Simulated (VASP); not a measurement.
Output of a VASP run:

OSZICAR:
```
       N       E                     dE             d eps       ncg     rms          rms(c)
DAV:   1     0.364704209619E+02    0.36470E+02   -0.50453E+03  4416   0.967E+02
DAV:   2    -0.513702707477E+01   -0.41607E+02   -0.40485E+02  4654   0.186E+02
DAV:   3    -0.548503054857E+01   -0.34800E+00   -0.34592E+00  5061   0.201E+01
DAV:   4    -0.548663179274E+01   -0.16012E-02   -0.16011E-02  5084   0.127E+00
DAV:   5    -0.548664954951E+01   -0.17757E-04   -0.17756E-04  5061   0.117E-01    0.713E+00
DAV:   6    -0.521801192916E+01    0.26864E+00   -0.12754E+00  4495   0.107E+01    0.352E+00
DAV:   7    -0.520939772665E+01    0.86142E-02   -0.37256E-03  4778   0.647E-01    0.193E+00
DAV:   8    -0.520584034831E+01    0.35574E-02   -0.10079E-03  4641   0.259E-01    0.331E-02
DAV:   9    -0.520584636749E+01   -0.60192E-05   -0.88518E-06  5667   0.320E-02    0.121E-02
DAV:  10    -0.520584960892E+01   -0.32414E-05   -0.13935E-06  4851   0.132E-02    0.228E-03
DAV:  11    -0.520584948880E+01    0.12012E-06   -0.25402E-08  3521   0.156E-03    0.468E-04
DAV:  12    -0.520584946719E+01    0.21611E-07   -0.35615E-09  2339   0.721E-04
   1 F= -.52058495E+01 E0= -.52052674E+01  d E =-.174618E-02
```

OUTCAR:
```
------------------------ aborting loop because EDIFF is reached ----------------------------------------
  FORCE on cell =-STRESS in cart. coord.  units (eV):
  Direction    XX          YY          ZZ          XY          YZ          ZX
  --------------------------------------------------------------------------------------
  Total        0.1273670      0.1273670      0.1449930      0.0000000      0.0000000      0.0000000
  in kB       13.4315962     13.4315962     15.2903680      0.0000000      0.0000000      0.0000000
  external PRESSURE =      14.0511868 kB  Pullay stress =       0.0000000 kB
  volume of cell :       15.19
      direct lattice vectors                 reciprocal lattice vectors
     0.000000000  1.969074809  1.959229435    -0.253926361  0.253926361  0.255202373
     1.969074809  0.000000000  1.959229435     0.253926361 -0.253926361  0.255202373
     1.969074809  1.969074809  0.000000000     0.253926361  0.253926361 -0.255202373
 POSITION                                       TOTAL-FORCE (eV/Angst)
 -----------------------------------------------------------------------------------
      0.00000      0.00000      0.00000         0.000000      0.000000      0.000000
 -----------------------------------------------------------------------------------
    total drift:                               -0.000000     -0.000000     -0.000000
  FREE ENERGIE OF THE ION-ELECTRON SYSTEM (eV)
  ---------------------------------------------------
  free  energy   TOTEN  =        -5.2058494672 eV

  energy  without entropy=       -5.2041032921  energy(sigma->0) =       -5.20526741
```
(Selected blocks of OUTCAR.)

**POSCAR**
```
Pd
1
    0.0000000000     1.9690748086     1.9592294346
    1.9690748086     0.0000000000     1.9592294346
    1.9690748086     1.9690748086     0.0000000000
Pd
1
Direct
  0.0000000000   0.0000000000   0.0000000000
```

Reconstruct the remaining input files.

One answer among several that fit: the input of the run itself, PBE GGA, plane waves, VASP's PBE PAW potentials (set 64).

File KPOINTS:
```
Automatic mesh
0
Gamma
14 14 14
0 0 0
```

### INCAR
```
! general
SYSTEM  = Pd
PREC    = Accurate
ENCUT   = 480   ! plane-wave cut-off (eV)
LREAL   = .FALSE.
LASPH   = .TRUE.   ! aspherical one-centre terms

! electronic loop
EDIFF   = 1E-7   ! SCF stop (eV)
NELM    = 100
ALGO    = Normal
LMAXMIX = 4   ! l cut-off of mixed one-centre charges

! smearing
ISMEAR  = 1   ! Methfessel-Paxton
SIGMA   = 0.1

! functional
GGA     = PE

! ions
ISIF    = 2

! output
LWAVE   = .FALSE.
LCHARG  = .FALSE.
```

POTCAR, in this order: Pd (PBE.64 set). Program: vasp_std.

The compound is Pd in the fcc structure. This cell was strained or had an atom moved on purpose.
